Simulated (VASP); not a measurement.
# Al₂InN₃: molecular dynamics with a thermostat

Al₂InN₃, Cmc2_1 (no. 36), 12 atoms in the cell. PBE, molecular dynamics; PAW potentials In, Al, N (PBE set).

Ensemble: Nose-Hoover; Target temperature (K): 1000.

## Input

INCAR:
```
SYSTEM = Al2InN3
GGA = PE
PREC = Normal
ENCUT = 400
EDIFF = 1E-6
NELMIN = 4
NELM = 60
ALGO = Normal
LREAL = Auto
LASPH = .TRUE.
ISMEAR = 0
SIGMA = 0.05
ISYM = 0
LWAVE = .FALSE.
LCHARG = .FALSE.
IBRION = 0
NSW = 60
POTIM = 1.0
TEBEG = 1000
ISIF = 2
RANDOM_SEED = 585304 0 0
MDALGO = 2
SMASS = 0
KPAR = 2
```

KPOINTS:
```
k-points
0
Monkhorst-Pack
  2 2 2
```

POSCAR:
```
Al2InN3
1.0
    4.8800190524     -2.8055151375      0.0000000000
    4.8800190524      2.8055151375      0.0000000000
    0.0000000000      0.0000000000      5.1994618000
In Al N
2 4 6
Direct
    0.6780844700      0.3219155300      0.9863837600
    0.3219155300      0.6780844700      0.4863837600
    0.3349002500      0.0085428600      0.9916267200
    0.9914571400      0.6650997500      0.9916267200
    0.6650997500      0.9914571400      0.4916267200
    0.0085428600      0.3349002500      0.4916267200
    0.7019086600      0.2980913400      0.4067628300
    0.2980913400      0.7019086600      0.9067628300
    0.3335805700      0.0369825600      0.3557999700
    0.9630174400      0.6664194300      0.3557999700
    0.6664194300      0.9630174400      0.8557999700
    0.0369825600      0.3335805700      0.8557999700
```

Commands:
```
cat potpaw_PBE.64/In/POTCAR potpaw_PBE.64/Al/POTCAR potpaw_PBE.64/N/POTCAR > POTCAR
mpirun -np 2 vasp_std > vasp.out
```

## Result

- Mean temperature (K): 1079
- Spread of the conserved energy (meV/atom): 0.76
- Rise of the mean potential energy above the start (meV/atom): 168.0
- Electronic steps per ionic step after the first: 4.8

Course of the run:

| Time (fs) | Temperature (K) | Potential energy less the first (meV/atom) | Conserved energy less the first (meV/atom) |
|---|---|---|---|
| 1 | 999 | 0.0 | 0.00 |
| 6 | 772 | 28.4 | 0.14 |
| 10 | 483 | 70.0 | 0.19 |
| 15 | 376 | 101.8 | 0.26 |
| 19 | 643 | 104.8 | 0.39 |
| 24 | 1376 | 124.2 | 0.17 |
| 28 | 1711 | 195.2 | -0.35 |
| 33 | 1397 | 304.0 | -0.10 |
| 37 | 1330 | 327.8 | -0.24 |
| 42 | 1454 | 300.5 | -0.30 |
| 46 | 1444 | 257.0 | -0.24 |
| 51 | 1197 | 199.9 | 0.00 |
| 55 | 1007 | 151.9 | 0.03 |
| 60 | 778 | 108.0 | 0.09 |

REPORT:
```
MDALGO =   2
               SCALING =       0
                 CNEXP =     9.000   14.000
           RANDOM_SEED =            585304                0                0

   original number of atomic DOF:         33
   number of independent constraints:      0
   number of active DOF:                  33

========================================
         MD step No.       1
========================================

  Atomic velocities initialized by STEP_tb

  >Energies
                    E_tot             E_pot             E_kin               EPS                ES
   e_b>   -0.79258224E+02   -0.80679320E+02    0.14210961E+01    0.00000000E+00    0.00000000E+00

  >Temperature
               T_sim     T_inst
   tmprt>   1000.000    999.457

  >Thermostat:
           s(n+1) sdot(n+1)      s(n)   sdot(n)        Qs
   s_b>  -0.00001  -0.00001   0.00000   0.00000   0.07019

           RANDOM_SEED =            585304               72                0

[... steps left out ...]

========================================
         MD step No.      60
========================================

  >Energies
                    E_tot             E_pot             E_kin               EPS                ES
   e_b>   -0.79257139E+02   -0.79383470E+02    0.11056926E+01    0.45259419E+00   -0.14319565E+01

  >Temperature
               T_sim     T_inst
   tmprt>   1000.000    777.633

  >Thermostat:
           s(n+1) sdot(n+1)      s(n)   sdot(n)        Qs
   s_b>  -0.44237   0.05969  -0.50355   0.06267   0.07019

           RANDOM_SEED =            585304               72                0
```

OSZICAR:
```
N       E                     dE             d eps       ncg     rms          rms(c)
DAV:   1     0.197771281890E+03    0.19777E+03   -0.18644E+04   248   0.111E+03
DAV:   2    -0.769457383022E+02   -0.27472E+03   -0.26470E+03   340   0.238E+02
DAV:   3    -0.955089776633E+02   -0.18563E+02   -0.18429E+02   304   0.720E+01
DAV:   4    -0.958383075146E+02   -0.32933E+00   -0.32853E+00   297   0.101E+01
DAV:   5    -0.958476197918E+02   -0.93123E-02   -0.93087E-02   320   0.166E+00    0.234E+01
DAV:   6    -0.808980919871E+02    0.14950E+02   -0.65648E+01   276   0.360E+01    0.119E+01
DAV:   7    -0.808286102190E+02    0.69482E-01   -0.30708E+00   304   0.803E+00    0.521E+00
DAV:   8    -0.807087381804E+02    0.11987E+00   -0.12695E-01   290   0.209E+00    0.238E+00
DAV:   9    -0.806783378124E+02    0.30400E-01   -0.48944E-02   304   0.147E+00    0.423E-01
DAV:  10    -0.806786085580E+02   -0.27075E-03   -0.63734E-03   304   0.474E-01    0.373E-01
DAV:  11    -0.806793113920E+02   -0.70283E-03   -0.20437E-03   269   0.256E-01    0.125E-01
DAV:  12    -0.806793085517E+02    0.28403E-05   -0.34414E-04   352   0.133E-01    0.426E-02
[... left out ...]
     59 T=   820. E= -.79257229E+02 F= -.79298862E+02 E0= -.79298862E+02  EK= 0.11664E+01 SP= -.16E+01 SK= 0.49E+00
[... last step whole ...]
       N       E                     dE             d eps       ncg     rms          rms(c)
DAV:   1    -0.793833888590E+02   -0.84526E-01   -0.18090E-04   400   0.163E+00    0.154E-02
DAV:   2    -0.793834724257E+02   -0.83567E-04   -0.86655E-04   248   0.215E-01    0.166E-02
DAV:   3    -0.793834710718E+02    0.13540E-05   -0.46926E-06   264   0.138E-02    0.127E-02
DAV:   4    -0.793834697551E+02    0.13166E-05   -0.29587E-06   221   0.110E-02    0.813E-03
DAV:   5    -0.793834696323E+02    0.12281E-06   -0.73026E-07   145   0.519E-03
     60 T=   778. E= -.79257139E+02 F= -.79383470E+02 E0= -.79383470E+02  EK= 0.11057E+01 SP= -.14E+01 SK= 0.45E+00
```

Limits: 60 fs of 12 atoms are too short for converged averages; the cell is only 4.9 Å across, so each atom moves in step with near copies of itself.

VASP 6.6.1 took 134 s on 2 cores (Intel Xeon 6975P-C (Granite Rapids)), a shared host.
